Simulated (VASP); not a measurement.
# YP (I-4m2) in VASP: single point with PBE

Aim: the single point of YP with PBE.

Everything below comes from runs of VASP 6.6.1. Logs are shortened: lines on timing, memory, paths and dates and some standing lists are left out, and cuts for length are marked.

**1. The cell of the first run**

The structure is tetragonal, space group I-4m2 (No. 119). The conventional cell has a = 4.567 Å, b = 4.567 Å, c = 6.290 Å, α = 90.00°, β = 90.00°, γ = 90.00°. Y (site symmetry -4m2) has 4 P at 2.77 Å within 3.7 Å. Within 3.7 Å of P (site symmetry -4m2) lie 4 Y at 2.77 Å.

**2. Single point, PBE (biaxial xy strain +2.7%)**

INCAR

```
PREC = Accurate
ENCUT = 500
EDIFF = 1E-6
ISMEAR = -1
SIGMA = 0.02
LREAL = F
LASPH = T
NELM = 120
ALGO = Normal
ISIF = 2
LWAVE = F
LCHARG = T
GGA = PE
LELF = T
LVHAR = T
NBANDS = 15
GGA_COMPAT = F
```

KPOINTS

```
regular mesh
0
Gamma
  8 8 8
```

POSCAR

```
YP
1.0
    0.0000000000      3.2294933044      3.1448956124
    3.2294933044      0.0000000000      3.1448956124
    3.2294933044      3.2294933044      0.0000000000
Y P
1 1
Direct
    0.0000000000      0.0000000000      0.0000000000
    0.2500000000      0.2500000000      0.2500000000
```

Potentials or basis: VASP PAW PBE potentials, release 64 (Y_sv, P).

Launch:

```sh
cat potpaw_PBE.64/Y_sv/POTCAR potpaw_PBE.64/P/POTCAR > POTCAR
mpirun -np 1 vasp_std > vasp.out
```

OUTCAR:

```text
PREC = Accurate
   ENCUT = 500
   EDIFF = 1E-6
   ISMEAR = -1
   LREAL = F
   LASPH = T
   NELM = 120
   ISIF = 2
   GGA = PE

 ion  position               nearest neighbor table
   1  0.000  0.000  0.000-   2 2.77   2 2.77   2 2.77   2 2.77
   2  0.250  0.250  0.250-   1 2.77   1 2.77   1 2.77   1 2.77

  LATTYP: Found a body centered tetragonal cell.
 ALAT       =     4.5671932307
 C/A-ratio  =     1.3771677499

  Lattice vectors:

 A1 = (   0.0000000000,  -3.2294933044,  -3.1448956124)
 A2 = (   0.0000000000,   3.2294933044,  -3.1448956124)
 A3 = (   3.2294933044,   0.0000000000,   3.1448956124)

Analysis of symmetry for initial positions (statically):
=====================================================================
 Subroutine PRICEL returns:
 Original cell was already a primitive cell.

 Routine SETGRP: Setting up the symmetry group for a
 body centered tetragonal supercell.

 Subroutine GETGRP returns: Found  8 space group operations
 (whereof  8 operations were pure point group operations)
 out of a pool of 16 trial point group operations.

The static configuration has the point symmetry D_2d.

Analysis of symmetry for dynamics (positions and initial velocities):
=====================================================================
 Subroutine PRICEL returns:
 Original cell was already a primitive cell.

 Routine SETGRP: Setting up the symmetry group for a
 body centered tetragonal supercell.

 Subroutine GETGRP returns: Found  8 space group operations
 (whereof  8 operations were pure point group operations)
 out of a pool of 16 trial point group operations.

The dynamic configuration has the point symmetry D_2d.

 Subroutine INISYM returns: Found  8 space group operations
 (whereof  8 operations are pure point group operations),
 and found     1 'primitive' translations

----------------------------------------------------------------------------------------

                                     Primitive cell

  volume of cell :      65.6002

  direct lattice vectors                    reciprocal lattice vectors
     0.000000000  3.229493304  3.144895612    -0.154823049  0.154823049  0.158987789
     3.229493304  0.000000000  3.144895612     0.154823049 -0.154823049  0.158987789
     3.229493304  3.229493304  0.000000000     0.154823049  0.154823049 -0.158987789

  length of vectors
[... 90 lines left out ...]
   POTIM  = 0.5000    time-step for ionic-motion
   TEBEG  =    0.0;   TEEND  =   0.0 temperature during run
   PSTRESS=    0.0 pullay stress
   NELECT =      16.0000    total number of electrons
   NUPDOWN=      -1.0000    fix difference up-down
   EMIN   =  10.00;   EMAX   =-10.00  energy-range for DOS
   EFERMI =   0.00;   METHOD = LEGACY
   ISMEAR =    -1;   SIGMA  =   0.02  broadening in eV -4-tet -1-fermi 0-gaus
   EFERMI_NEDOS =   21; number of points for ismear=-14 and -15
   IALGO  =     38    algorithm
   IMIX   =      4    mixing-type and parameters
     AMIX     =   0.40;   BMIX     =  1.00
     AMIX_MAG =   1.60;   BMIX_MAG =  1.00
  volume/ion in A,a.u.               =      32.80       221.35
  Fermi-wavevector in a.u.,A,eV,Ry     =   1.022853  1.932912 14.234795  1.046228
  Thomas-Fermi vector in A             =   2.156555
   LORBIT       =      0    0 simple, 1 ext, 2 COOP (PROOUT), +10 PAW based schemes
   GGA     = PE    functional components
   LHFCALC =     F    Hartree Fock is set to
   AEXX    =    0.0000 exact exchange contribution
   IVDW    =     0    specifies the selected vdW correction
   LEPSILON=     F    determine dielectric tensor
   LRPA    =     F    only Hartree local field effects (RPA)
 non-spin polarized calculation
  energy-cutoff  :      500.00
  volume of cell :       65.60
 maximum number of plane-waves:      1680
 NGX is ok and might be reduce to    36
   NGX = 17   NGY = 17   NGZ = 17

 number of electron      16.0000000 magnetization

 Free energy of the ion-electron system (eV)
  ---------------------------------------------------
  ext. energy  EPLUGINS =         0.00000000
  ---------------------------------------------------
  free energy    TOTEN  =       -14.00924171 eV

  energy without entropy =      -14.00924171  energy(sigma->0) =      -14.00924171

 E-fermi :   1.7108     XC(G=0):  -8.2926

 val. band max:        1.2081083256   @ k =   0.5000   0.0000   0.5000
 cond. band min:       2.8243402178   @ k =   0.5000   0.0000   0.5000
 fundamental gap:      1.6162318922
 Fermi energy:         1.7108191990

 k-point     1 :       0.0000    0.0000    0.0000
  band No.  band energies     occupation
      1     -40.6411      2.00000
      2     -20.6002      2.00000
      3     -20.5895      2.00000
      4     -20.5895      2.00000
      5      -7.2554      2.00000
      6       0.4253      2.00000
      7       0.4253      2.00000
      8       0.4639      2.00000
      9       3.9689      0.00000
     10       4.4123      0.00000
     11       4.5812      0.00000
     12       7.7958      0.00000
     13       7.7958      0.00000
     14       7.9594      0.00000
[... 401 lines left out ...]
      2     -20.6457      2.00000
      3     -20.6077      2.00000
      4     -20.6011      2.00000
      5      -6.7874      2.00000
      6      -0.3451      2.00000
      7       0.6087      2.00000
      8       0.7589      2.00000
      9       3.9502      0.00000
     10       4.8486      0.00000
     11       5.1051      0.00000
     12       6.5515      0.00000
     13       6.7154      0.00000
     14       7.4219      0.00000
     15       8.9587      0.00000

 [... further k-points ...]

------------------------ aborting loop because EDIFF is reached ----------------------------------------

  FORCE on cell =-STRESS in cart. coord.  units (eV):
  Direction    XX          YY          ZZ          XY          YZ          ZX
  --------------------------------------------------------------------------------------
  -------------------------------------------------------------------------------------
  Total       -1.1674249     -1.1674249     -1.0423214      0.0000000      0.0000000      0.0000000
  in kB      -28.5124490    -28.5124490    -25.4570000      0.0000000      0.0000000      0.0000000
  external PRESSURE =     -27.4939660 kB  Pullay stress =       0.0000000 kB

 VOLUME and BASIS-vectors are now :
 -----------------------------------------------------------------------------
  energy-cutoff  :      500.00
  volume of cell :       65.60
      direct lattice vectors                 reciprocal lattice vectors
     0.000000000  3.229493304  3.144895612    -0.154823049  0.154823049  0.158987789
     3.229493304  0.000000000  3.144895612     0.154823049 -0.154823049  0.158987789
     3.229493304  3.229493304  0.000000000     0.154823049  0.154823049 -0.158987789

 POSITION                                       TOTAL-FORCE (eV/Angst)
 -----------------------------------------------------------------------------------
      0.00000      0.00000      0.00000        -0.000000     -0.000000      0.000000
      1.61475      1.61475      1.57245         0.000000      0.000000     -0.000000
 -----------------------------------------------------------------------------------
    total drift:                               -0.000000     -0.000000      0.000000

  FREE ENERGIE OF THE ION-ELECTRON SYSTEM (eV)
  ---------------------------------------------------
  free  energy   TOTEN  =       -14.0092417076 eV

  energy  without entropy=      -14.0092417076  energy(sigma->0) =      -14.00924171
```

OSZICAR:

```text
N       E                     dE             d eps       ncg     rms          rms(c)
DAV:   1     0.471823130269E+02    0.47182E+02   -0.70982E+03  1770   0.923E+02
DAV:   2    -0.121886716043E+02   -0.59371E+02   -0.54285E+02  2255   0.183E+02
DAV:   3    -0.156743153611E+02   -0.34856E+01   -0.34476E+01  2789   0.328E+01
DAV:   4    -0.158113630161E+02   -0.13705E+00   -0.13700E+00  2318   0.668E+00
DAV:   5    -0.158135210135E+02   -0.21580E-02   -0.21579E-02  2740   0.753E-01    0.227E+01
DAV:   6    -0.140442975063E+02    0.17692E+01   -0.29460E+00  1959   0.844E+00    0.182E+01
DAV:   7    -0.140065579309E+02    0.37740E-01   -0.72629E-01  2692   0.430E+00    0.874E+00
DAV:   8    -0.140150978394E+02   -0.85399E-02   -0.14440E-01  2212   0.207E+00    0.392E-01
DAV:   9    -0.140092711978E+02    0.58266E-02   -0.25601E-02  2008   0.859E-01    0.245E-01
DAV:  10    -0.140091085013E+02    0.16270E-03   -0.18609E-03  2309   0.312E-01    0.205E-01
DAV:  11    -0.140092229020E+02   -0.11440E-03   -0.36703E-04  2282   0.139E-01    0.804E-02
DAV:  12    -0.140092334203E+02   -0.10518E-04   -0.29268E-05  2316   0.397E-02    0.245E-02
DAV:  13    -0.140092413484E+02   -0.79280E-05   -0.16263E-05  2232   0.214E-02    0.776E-03
DAV:  14    -0.140092417076E+02   -0.35924E-06   -0.81380E-07  2159   0.624E-03
   1 F= -.14009242E+02 E0= -.14009242E+02  d E =-.940748E-13
```

Run time: 74 s. Hardware: 1 thread of Intel Xeon 8481C, shared host; peak memory 0.25 GiB.

Results:

```
Free energy            : -14.0092 eV
Pressure               : -2.7 GPa
Band gap on the k mesh : 1.62 eV
```

Stress tensor (GPa, compression positive):
```
-2.85  0.00  0.00
 0.00 -2.85  0.00
 0.00  0.00 -2.55
```

Caveat: the cell differs from its parent crystal (biaxial xy strain +2.7%); the structure was generated, so it needn't be the stable form of YP.
